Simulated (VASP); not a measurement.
All values below come from PBE GGA, VASP's PBE PAW potentials (set 64) (plane waves; VASP).

VASP ran on this input.

**KPOINTS**
```
Automatic mesh
0
Gamma
8 8 8
0 0 0
```

POSCAR:
```
Sr
2.9638320
  0.0000000000   1.0000000000   1.0000000000
  1.0000000000   0.0000000000   1.0000000000
  1.0000000000   1.0000000000   0.0000000000
Sr
1
direct
  0.0000000000   0.0000000000   0.0000000000
```

**INCAR**
```
! general
SYSTEM  = Sr
PREC    = Accurate
ENCUT   = 300
LREAL   = .False.
LASPH   = .True.

! electronic loop
EDIFF   = 1E-6
NELM    = 100
ALGO    = Normal
LMAXMIX = 4

! smearing
ISMEAR  = -1
SIGMA   = 0.1

! functional
GGA     = PE

! ions
ISIF    = 2

! output
LWAVE   = .False.
LCHARG  = .False.
```

POTCAR, in this order: Sr_sv (PBE.64 set). Program: vasp_std.

What VASP printed:

File OUTCAR:
```
 ion  position               nearest neighbor table
   1  0.000  0.000  0.000-
  LATTYP: Found a face centered cubic cell.
 ALAT       =     5.9276640000
 Subroutine PRICEL returns:
 Original cell was already a primitive cell.
 Subroutine GETGRP returns: Found 48 space group operations
The static configuration has the point symmetry O_h .
The dynamic configuration has the point symmetry O_h .
 Subroutine INISYM returns: Found 48 space group operations
 Subroutine IBZKPT returns following result:
 Found     29 irreducible k-points:

 Following reciprocal coordinates:
            Coordinates               Weight
  0.000000  0.000000  0.000000      1.000000
  0.125000  0.000000  0.000000      8.000000
  0.250000  0.000000  0.000000      8.000000
  0.375000  0.000000  0.000000      8.000000
  0.500000  0.000000  0.000000      4.000000
  0.125000  0.125000  0.000000      6.000000
  0.250000  0.125000  0.000000     24.000000
  0.375000  0.125000  0.000000     24.000000
  0.500000  0.125000  0.000000     24.000000
 -0.375000  0.125000  0.000000     24.000000
 -0.250000  0.125000  0.000000     24.000000
 -0.125000  0.125000  0.000000     12.000000
  0.250000  0.250000  0.000000      6.000000
  0.375000  0.250000  0.000000     24.000000
  0.500000  0.250000  0.000000     24.000000
 -0.375000  0.250000  0.000000     24.000000
 -0.250000  0.250000  0.000000     12.000000
  0.375000  0.375000  0.000000      6.000000
  0.500000  0.375000  0.000000     24.000000
 -0.375000  0.375000  0.000000     12.000000
  0.500000  0.500000  0.000000      3.000000
  0.375000  0.250000  0.125000     24.000000
  0.500000  0.250000  0.125000     48.000000
 -0.375000  0.250000  0.125000     24.000000
  0.500000  0.375000  0.125000     24.000000
 -0.375000  0.375000  0.125000     48.000000
 -0.250000  0.375000  0.125000     24.000000
 -0.375000  0.500000  0.125000     12.000000
 -0.250000  0.500000  0.250000      6.000000
   k-points           NKPTS =     29   k-points in BZ     NKDIM =     29   number of bands    NBANDS=      9
   number of dos      NEDOS =    301   number of ions     NIONS =      1
   total plane-waves  NPLWV =  13824
   dimension x,y,z NGX =    24 NGY =   24 NGZ =   24
   dimension x,y,z NGXF=    48 NGYF=   48 NGZF=   48
   ions per type =               1
   PREC   = accura    normal or accurate (medium, high low for compatibility)
   ISTART =      0    job   : 0-new  1-cont  2-samecut
   ICHARG =      2    charge: 1-file 2-atom 10-const
   ISPIN  =      1    spin polarized calculation?
   LNONCOLLINEAR =      F non collinear calculations
   LSORBIT =      F    spin-orbit coupling
   INIWAV =      1    electr: 0-lowe 1-rand  2-diag
   ENCUT  =  300.0 eV  22.05 Ry    4.70 a.u.   5.92  5.92  5.92*2*pi/ulx,y,z
   NELM   =    100;   NELMIN=  2; NELMDL= -5     # of ELM steps
   EDIFF  = 0.1E-05   stopping-criterion for ELM
   LREAL  =      F    real-space projection
   NLSPLINE    = F    spline interpolate recip. space projectors
   LMAXMIX     =    4 max onsite mixed and CHGCAR
   VOSKOWN=      0    Vosko Wilk Nusair interpolation
   EDIFFG = 0.1E-04   stopping-criterion for IOM
   NSW    =      0    number of steps for IOM
   NBLOCK =      1;   KBLOCK =      1    inner block; outer block
   IBRION =     -1    ionic relax: 0-MD 1-quasi-New 2-CG
   NFREE  =      0    steps in history (QN), initial steepest desc. (CG)
   ISIF   =      2    stress and relaxation
   ISYM   =      2    0-nonsym 1-usesym 2-fastsym
   TEIN   =    0.0    initial temperature
   TEBEG  =    0.0;   TEEND  =   0.0 temperature during run
   SMASS  =  -3.00    Nose mass-parameter (am)
   PSTRESS=    0.0 pullay stress
...
```

### OSZICAR
```
       N       E                     dE             d eps       ncg     rms          rms(c)
DAV:   1     0.232469460329E+02    0.23247E+02   -0.38386E+03   538   0.644E+02
DAV:   2    -0.683640051613E+00   -0.23931E+02   -0.23644E+02   593   0.129E+02
DAV:   3    -0.160903255053E+01   -0.92539E+00   -0.91517E+00   744   0.199E+01
DAV:   4    -0.165179299294E+01   -0.42760E-01   -0.42744E-01   748   0.379E+00
DAV:   5    -0.165547271812E+01   -0.36797E-02   -0.36793E-02   860   0.581E-01    0.119E+01
DAV:   6    -0.165455422897E+01    0.91849E-03   -0.60718E-03   634   0.100E+00    0.674E+00
DAV:   7    -0.165442084953E+01    0.13338E-03   -0.10185E-02   578   0.128E+00    0.271E-01
DAV:   8    -0.165441223902E+01    0.86105E-05   -0.18462E-03   810   0.241E-01    0.108E-01
DAV:   9    -0.165442273812E+01   -0.10499E-04   -0.20721E-05   693   0.426E-02    0.376E-02
DAV:  10    -0.165444973851E+01   -0.27000E-04   -0.12616E-05   649   0.383E-02    0.183E-02
DAV:  11    -0.165444898826E+01    0.75025E-06   -0.47401E-07   404   0.660E-03
   1 F= -.16544490E+01 E0= -.16358941E+01  d E =-.371097E-01
```

File OUTCAR:
```
------------------------ aborting loop because EDIFF is reached ----------------------------------------
  FORCE on cell =-STRESS in cart. coord.  units (eV):
  Direction    XX          YY          ZZ          XY          YZ          ZX
  --------------------------------------------------------------------------------------
  Total        0.2016963      0.2016963      0.2016963      0.0000000      0.0000000     -0.0000000
  in kB        6.2060852      6.2060852      6.2060852      0.0000000      0.0000000     -0.0000000
  external PRESSURE =       6.2060852 kB  Pullay stress =       0.0000000 kB
  volume of cell :       52.07
      direct lattice vectors                 reciprocal lattice vectors
     0.000000000  2.963832000  2.963832000    -0.168700520  0.168700520  0.168700520
     2.963832000  0.000000000  2.963832000     0.168700520 -0.168700520  0.168700520
     2.963832000  2.963832000  0.000000000     0.168700520  0.168700520 -0.168700520
 POSITION                                       TOTAL-FORCE (eV/Angst)
 -----------------------------------------------------------------------------------
      0.00000      0.00000      0.00000         0.000000      0.000000      0.000000
 -----------------------------------------------------------------------------------
    total drift:                                0.000000      0.000000      0.000000
  FREE ENERGIE OF THE ION-ELECTRON SYSTEM (eV)
  ---------------------------------------------------
  free  energy   TOTEN  =        -1.6544489883 eV

  energy  without entropy=       -1.6173392678  energy(sigma->0) =       -1.63589413
```
(Selected blocks of OUTCAR.)

At this cut-off the stress carries a Pulay error, which pulls relaxed volumes low.

The structure comes from a computed database's Sr entry; how it stands against other phases isn't given here. The cell was not relaxed at this level.
